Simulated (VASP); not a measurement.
Mg2Ge (space group Fm-3m): computed properties

The numbers are results of SCAN meta-GGA, VASP's PBE PAW potentials (set 64) (plane waves; VASP 6.6.1), not measurements.

```
Item                                                                                                                    Value
-----------------------------------------------  ----------------------------------------------------------------------------
space group                                                                                                       Fm-3m (225)
cell                                             a = 6.3365 Å, b = 6.3365 Å, c = 6.3365 Å, α = 90.00°, β = 90.00°, γ = 90.00°
volume per atom                                                                                                 21.20 Å³/atom
band gap (over mesh and band path)                                                                                    0.36 eV
smallest direct gap (over mesh and band path)                                                                         1.58 eV
band-edge character without spin-orbit coupling                                                              indirect, Γ to X
band gap with spin-orbit coupling                                                                                     0.30 eV
density                                                                                                            3.17 g/cm³
```

Mg₂Ge is modelled in the cubic space group Fm-3m (No. 225), the anti-fluorite structure, Pearson symbol cF12. Lattice parameters: a = b = c = 6.337 Å, α = β = γ = 90.00°. Ge on 4a is coordinated by 8 Mg at 2.744 Å (cubic). Mg on 8c is coordinated by 4 Ge at 2.744 Å (tetrahedral). (Neighbours: up to the widest gap in distance over summed covalent radii, below 1.35, at either atom; cation-cation and far metal-metal contacts left out.)
(The calculation used a cell of 3 atoms; values per cell refer to that cell.)

The structure comes from a measured Mg2Ge entry (Fm-3m) of the Crystallography Open Database, whose conditions weren't checked. It was relaxed first. Symmetry was kept, so distortions that lower it aren't found.
